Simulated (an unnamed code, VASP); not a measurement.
## SrSn2P2 in VASP and in the unnamed code

File POSCAR:

```
SrSn2P2
1.0
    2.0691503900      3.5096518000      0.0071724500
   -2.0163269100      3.4791540500     -0.0151116700
    0.0296140800     -2.3393157900      8.5099546700
Sr Sn P
1 2 2
Direct
    0.9838910000      0.0263150000      0.9857170000
    0.2200250000      0.2010600000      0.6229620000
    0.7909720000      0.7875090000      0.3803450000
    0.4031740000      0.3861220000      0.2246330000
    0.5832540000      0.5928710000      0.7542570000
```

The input INCAR.step1:

```
SYSTEM = SrSn2P2
ALGO = Normal ; EDIFF = 1E-5
ENCUT = 520 ; GGA = PE
ISIF = 2 ; ISMEAR = -1
LASPH = .True. ; LCHARG = .False.
LREAL = .False. ; LWAVE = .True.
NBANDS = 32 ; NELM = 100
PREC = Accurate ; SIGMA = 0.1
```

INCAR.step2

```
SYSTEM = SrSn2P2
ALGO = Normal ; EDIFF = 1E-6
ENCUT = 520 ; GGA = PE
HFSCREEN = 0.2079 ; ISIF = 2
ISMEAR = -1 ; ISTART = 1
LASPH = .True. ; LCHARG = .False.
LHFCALC = .True. ; LREAL = .False.
LWAVE = .False. ; NBANDS = 32
NELM = 100 ; PREC = Accurate
PRECFOCK = Fast ; SIGMA = 0.1
```

The input KPOINTS:

```
k-points
0
Gamma
  3 3 1
  0 0 0
```

Input for the unnamed code:

```yaml
crystal:
  lattice:
    - [2.06915039, 3.5096518, 0.00717245]
    - [-2.01632691, 3.47915405, -0.01511167]
    - [0.02961408, -2.33931579, 8.50995467]
  atoms:
    - { symbol: Sr, position: [0.983891, 0.026315, 0.985717] }
    - { symbol: Sn, position: [0.220025, 0.20106, 0.622962] }
    - { symbol: Sn, position: [0.790972, 0.787509, 0.380345] }
    - { symbol: P, position: [0.403174, 0.386122, 0.224633] }
    - { symbol: P, position: [0.583254, 0.592871, 0.754257] }
kpoints:
  mp_grid: { grid: [3, 3, 1], shift: [0, 0, 0] }
magnetization:
  spin_polarized: false
scf:
  occupations: { method: fermi_dirac }
hamiltonian:
  pseudopotentials: { kind: paw }
  xc: hse06
basis:
  ecutwfc: 420
  fft_grid_basis: typed
output:
  forces: true
  stress: true
  eigenvalues: true
  bader: true
  populations: true
  elf: true
  write_potential: true
  volumetric_format: npy
  dos:
    e_range: [-12, 8]
    de: 0.05
    projected: { site_lists: { P: [P], Sn: [Sn], Sr: [Sr] } }
    method: { smearing: { sigma: 0.1, scheme: gaussian } }
```

The cell was built by a generator and needn't be a form met in nature.

Alike in both runs: task single point; functional HSE06; k mesh 3 × 3 × 1; no spin polarisation.

|  | VASP | unnamed code |
| --- | --- | --- |
| version | VASP 6.6.1 | unnamed code |
| potentials or method | VASP PAW PBE potentials, release 64 (Sr_sv, Sn_d, P) | PAW plane waves |
| plane-wave cutoff (eV) | 520 | 420 |
| occupations | fermi-dirac, width 0.1 eV | fermi-dirac |
| valence electrons in the cell | 48 | 48 |

```tsv
	VASP	unnamed code	unnamed code less VASP
pressure (GPa)	4.2	4.3	+0.16
largest component of the traceless stress (GPa)	0.50	0.43	-0.070
rms of the force components (eV/Å)	0.341	0.344	+0.0030
```

Atom by atom the forces differ by 0.006 eV/Å (rms over components). The unnamed code warned: «stress_exchange_threshold_loose».

Caveats: the k mesh is coarse (spacing up to 0.74 Å⁻¹), so the values aren't converged, least of all with exact exchange; the PAW data sets were made with another functional, which shifts forces and pressure a little (VASP); spin-orbit coupling is left out, which moves the levels of the heavy elements; an odd mesh through Γ misses points on the zone boundary, where band edges often lie.
